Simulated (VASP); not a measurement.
OSZICAR of a VASP run on DyScO$_{3}$ (space group Pnma):

### OSZICAR
```
       N       E                     dE             d eps       ncg     rms          rms(c)
DAV:   1     0.444838809452E+04    0.44484E+04   -0.59171E+04  3500   0.833E+03
DAV:   2     0.148501507759E+04   -0.29634E+04   -0.26492E+04  3314   0.208E+03
DAV:   3     0.349005332600E+03   -0.11360E+04   -0.10279E+04  2776   0.670E+02
DAV:   4    -0.102432296645E+03   -0.45144E+03   -0.35431E+03  3232   0.267E+02
DAV:   5    -0.199272606628E+03   -0.96840E+02   -0.94991E+02  3216   0.147E+02    0.941E+02
DAV:   6    -0.174168810160E+03    0.25104E+02   -0.18340E+02  3704   0.112E+02    0.513E+02
DAV:   7    -0.182143437500E+03   -0.79746E+01   -0.65162E+01  3840   0.802E+01    0.204E+02
DAV:   8    -0.183454106080E+03   -0.13107E+01   -0.19278E+01  4064   0.343E+01    0.212E+02
DAV:   9    -0.184609318186E+03   -0.11552E+01   -0.63639E+00  4024   0.289E+01    0.247E+02
DAV:  10    -0.184856758417E+03   -0.24744E+00   -0.26915E+00  4032   0.224E+01    0.250E+02
DAV:  11    -0.184807259870E+03    0.49499E-01   -0.13612E+00  4016   0.150E+01    0.241E+02
DAV:  12    -0.184838822054E+03   -0.31562E-01   -0.95323E-01  4064   0.766E+00    0.248E+02
DAV:  13    -0.184889883426E+03   -0.51061E-01   -0.61029E-01  4024   0.428E+00    0.247E+02
DAV:  14    -0.184858511594E+03    0.31372E-01   -0.10676E-01  3992   0.901E+00    0.209E+02
DAV:  15    -0.185031312507E+03   -0.17280E+00   -0.69556E-02  3680   0.156E+01    0.149E+02
DAV:  16    -0.184617901966E+03    0.41341E+00   -0.32682E-01  3064   0.529E+01    0.604E+01
DAV:  17    -0.184818413172E+03   -0.20051E+00   -0.36884E-01  3480   0.342E+01    0.271E+01
DAV:  18    -0.185684892476E+03   -0.86648E+00   -0.32466E-01  3664   0.343E+01    0.145E+01
DAV:  19    -0.185238364953E+03    0.44653E+00   -0.14887E-01  3560   0.239E+01    0.105E+01
DAV:  20    -0.184744015864E+03    0.49435E+00   -0.21142E-01  3248   0.362E+01    0.130E+01
DAV:  21    -0.185242713908E+03   -0.49870E+00   -0.18995E-01  3672   0.252E+01    0.117E+01
DAV:  22    -0.185061744703E+03    0.18097E+00   -0.12627E-01  3728   0.155E+01    0.881E+00
DAV:  23    -0.185029329907E+03    0.32415E-01   -0.44541E-02  3728   0.125E+01    0.749E+00
DAV:  24    -0.184960526138E+03    0.68804E-01   -0.40183E-02  3688   0.101E+01    0.898E+00
DAV:  25    -0.184913111560E+03    0.47415E-01   -0.32915E-02  3664   0.763E+00    0.119E+01
DAV:  26    -0.184861390890E+03    0.51721E-01   -0.43188E-02  3584   0.136E+01    0.116E+01
DAV:  27    -0.184892169003E+03   -0.30778E-01   -0.43277E-02  3816   0.591E+00    0.116E+01
DAV:  28    -0.184870181086E+03    0.21988E-01   -0.12821E-02  3728   0.629E+00    0.991E+00
DAV:  29    -0.184853745617E+03    0.16435E-01   -0.11094E-02  3536   0.803E+00    0.594E+00
DAV:  30    -0.184859850094E+03   -0.61045E-02   -0.18922E-02  3640   0.859E+00    0.444E+00
DAV:  31    -0.184848260940E+03    0.11589E-01   -0.15892E-02  3784   0.584E+00    0.436E+00
DAV:  32    -0.184859016891E+03   -0.10756E-01   -0.10560E-02  3760   0.220E+00    0.331E+00
DAV:  33    -0.184856612144E+03    0.24047E-02   -0.29323E-03  3880   0.219E+00    0.355E+00
DAV:  34    -0.184855956804E+03    0.65534E-03   -0.17032E-03  3752   0.237E+00    0.363E+00
DAV:  35    -0.184863926041E+03   -0.79692E-02   -0.38076E-03  3392   0.516E+00    0.413E+00
DAV:  36    -0.184861656006E+03    0.22700E-02   -0.73219E-03  3336   0.633E+00    0.371E+00
DAV:  37    -0.184864578165E+03   -0.29222E-02   -0.80855E-03  3848   0.171E+00    0.342E+00
DAV:  38    -0.184864491625E+03    0.86540E-04   -0.58305E-03  3952   0.837E-01    0.400E+00
DAV:  39    -0.184865176399E+03   -0.68477E-03   -0.79947E-04  3704   0.122E+00    0.402E+00
DAV:  40    -0.184865366739E+03   -0.19034E-03   -0.91563E-04  3616   0.293E-01    0.434E+00
DAV:  41    -0.184867176907E+03   -0.18102E-02   -0.58202E-04  3176   0.180E+00    0.423E+00
DAV:  42    -0.184865988916E+03    0.11880E-02   -0.34765E-04  3568   0.106E+00    0.411E+00
DAV:  43    -0.184865390906E+03    0.59801E-03   -0.25421E-04  3312   0.114E+00    0.354E+00
DAV:  44    -0.184863682461E+03    0.17084E-02   -0.29773E-04  3248   0.118E+00    0.216E+00
DAV:  45    -0.184863508383E+03    0.17408E-03   -0.31786E-04  3736   0.759E-01    0.169E+00
DAV:  46    -0.184863638599E+03   -0.13022E-03   -0.17435E-04  3440   0.801E-01    0.143E+00
DAV:  47    -0.184864343321E+03   -0.70472E-03   -0.43448E-04  3176   0.190E+00    0.120E+00
DAV:  48    -0.184864606808E+03   -0.26349E-03   -0.19111E-04  3592   0.672E-01    0.941E-01
DAV:  49    -0.184864951433E+03   -0.34462E-03   -0.16327E-04  3272   0.829E-01    0.106E+00
DAV:  50    -0.184865148160E+03   -0.19673E-03   -0.21203E-04  3600   0.240E-01    0.110E+00
DAV:  51    -0.184865032512E+03    0.11565E-03   -0.81891E-05  3440   0.218E-01    0.104E+00
DAV:  52    -0.184865044729E+03   -0.12218E-04   -0.70834E-05  3208   0.110E-01    0.108E+00
DAV:  53    -0.184865086702E+03   -0.41973E-04   -0.18565E-05  2352   0.312E-01    0.114E+00
DAV:  54    -0.184864993960E+03    0.92742E-04   -0.17936E-05  2584   0.183E-01    0.109E+00
DAV:  55    -0.184864964961E+03    0.28999E-04   -0.97713E-06  2160   0.177E-01    0.110E+00
DAV:  56    -0.184864991590E+03   -0.26629E-04   -0.33240E-05  2112   0.533E-01    0.944E-01
DAV:  57    -0.184865183074E+03   -0.19148E-03   -0.20619E-05  2872   0.249E-01    0.969E-01
DAV:  58    -0.184865115226E+03    0.67848E-04   -0.11960E-05  2016   0.299E-01    0.107E+00
DAV:  59    -0.184865119428E+03   -0.42012E-05   -0.10720E-05  2552   0.900E-02    0.108E+00
DAV:  60    -0.184865110028E+03    0.93996E-05   -0.25673E-05  2088   0.444E-01    0.120E+00
DAV:  61    -0.184865203142E+03   -0.93114E-04   -0.38929E-05  2424   0.451E-01    0.138E+00
DAV:  62    -0.184865165943E+03    0.37200E-04   -0.46140E-05  3440   0.121E-01    0.155E+00
DAV:  63    -0.184865229144E+03   -0.63201E-04   -0.20328E-05  2592   0.118E-01    0.145E+00
DAV:  64    -0.184865248698E+03   -0.19555E-04   -0.47085E-06  1792   0.587E-02    0.134E+00
DAV:  65    -0.184865348582E+03   -0.99883E-04   -0.55736E-06  1992   0.217E-01    0.981E-01
DAV:  66    -0.184865432739E+03   -0.84157E-04   -0.15967E-05  2112   0.351E-01    0.708E-01
DAV:  67    -0.184865481411E+03   -0.48672E-04   -0.11576E-05  2296   0.135E-01    0.614E-01
DAV:  68    -0.184865548545E+03   -0.67135E-04   -0.15644E-05  2232   0.259E-01    0.690E-01
DAV:  69    -0.184865651741E+03   -0.10320E-03   -0.30416E-05  2264   0.448E-01    0.591E-01
DAV:  70    -0.184865652957E+03   -0.12162E-05   -0.65051E-05  3328   0.468E-02    0.587E-01
DAV:  71    -0.184865685674E+03   -0.32716E-04   -0.13504E-05  2488   0.157E-01    0.502E-01
DAV:  72    -0.184865662155E+03    0.23518E-04   -0.22274E-05  2696   0.480E-02    0.482E-01
DAV:  73    -0.184865665937E+03   -0.37818E-05   -0.73698E-06  2136   0.156E-02    0.487E-01
DAV:  74    -0.184865696443E+03   -0.30506E-04   -0.36165E-07  1192   0.662E-02    0.491E-01
DAV:  75    -0.184865919914E+03   -0.22347E-03   -0.23523E-05  2264   0.376E-01    0.598E-01
DAV:  76    -0.184866144655E+03   -0.22474E-03   -0.71198E-05  3016   0.430E-01    0.780E-01
DAV:  77    -0.184866297122E+03   -0.15247E-03   -0.90951E-05  3520   0.206E-01    0.827E-01
DAV:  78    -0.184866373310E+03   -0.76187E-04   -0.26006E-05  2720   0.116E-01    0.844E-01
DAV:  79    -0.184866401552E+03   -0.28242E-04   -0.78256E-06  2040   0.120E-01    0.787E-01
DAV:  80    -0.184866664305E+03   -0.26275E-03   -0.22380E-05  2192   0.391E-01    0.765E-01
DAV:  81    -0.184866260501E+03    0.40380E-03   -0.11426E-04  2953   0.750E-01    0.406E-01
DAV:  82    -0.184866772978E+03   -0.51248E-03   -0.81088E-05  3080   0.704E-01    0.406E-01
DAV:  83    -0.184867486469E+03   -0.71349E-03   -0.14708E-04  2496   0.114E+00    0.441E-01
DAV:  84    -0.184867946456E+03   -0.45999E-03   -0.74036E-05  2720   0.695E-01    0.454E-01
DAV:  85    -0.184868311790E+03   -0.36533E-03   -0.56094E-05  2696   0.615E-01    0.473E-01
DAV:  86    -0.184868692765E+03   -0.38097E-03   -0.11558E-04  2904   0.822E-01    0.505E-01
DAV:  87    -0.184869665476E+03   -0.97271E-03   -0.60279E-04  3008   0.213E+00    0.668E-01
DAV:  88    -0.184870408633E+03   -0.74316E-03   -0.65459E-04  3304   0.166E+00    0.758E-01
DAV:  89    -0.184870647998E+03   -0.23937E-03   -0.10386E-03  3512   0.194E-01    0.781E-01
DAV:  90    -0.184870745396E+03   -0.97398E-04   -0.61573E-05  3576   0.247E-01    0.818E-01
DAV:  91    -0.184870792556E+03   -0.47160E-04   -0.72314E-05  3392   0.131E-01    0.823E-01
DAV:  92    -0.184870738806E+03    0.53750E-04   -0.10486E-04  3144   0.146E-01    0.840E-01
DAV:  93    -0.184870749444E+03   -0.10638E-04   -0.32895E-05  2640   0.449E-02    0.824E-01
DAV:  94    -0.184870734720E+03    0.14724E-04   -0.55868E-06  1704   0.486E-02    0.829E-01
DAV:  95    -0.184870759645E+03   -0.24925E-04   -0.67990E-07  1264   0.644E-02    0.841E-01
DAV:  96    -0.184870047970E+03    0.71167E-03   -0.25124E-04  2737   0.151E+00    0.631E-01
DAV:  97    -0.184870327236E+03   -0.27927E-03   -0.83121E-05  2993   0.626E-01    0.619E-01
DAV:  98    -0.184870618292E+03   -0.29106E-03   -0.76686E-05  2377   0.845E-01    0.659E-01
DAV:  99    -0.184870742224E+03   -0.12393E-03   -0.31132E-05  2592   0.381E-01    0.674E-01
DAV: 100    -0.184870784904E+03   -0.42680E-04   -0.31420E-05  2952   0.157E-01
   1 F= -.18487078E+03 E0= -.18487078E+03  d E =-.753611E-07  mag=    20.0000
```

Q: Which electronic solver shows in the log?

A: It is blocked Davidson (ALGO = Normal, or the opening steps of other solvers). The INCAR had ALGO = Normal.

Q: How was spin treated?

A: Collinear spin (ISPIN = 2): the summary line carries one mag value, 20.00 μB in the cell.

Q: Can the final energy be trusted as converged?

A: Convergence was not reached. It stopped with EDIFF = 1E-6, NELM = 100 (PBE GGA, plane waves, VASP's PBE PAW potentials (set 64)). The run has a spin-polarised start. Other spin orders were not tried in this run.

The structure comes from a computed database's DyScO3 entry; how it stands against other phases isn't given here. The cell was not relaxed at this level. The run is one of a series of settings (ENCUT = 600 against the base run), some of them coarse on purpose.
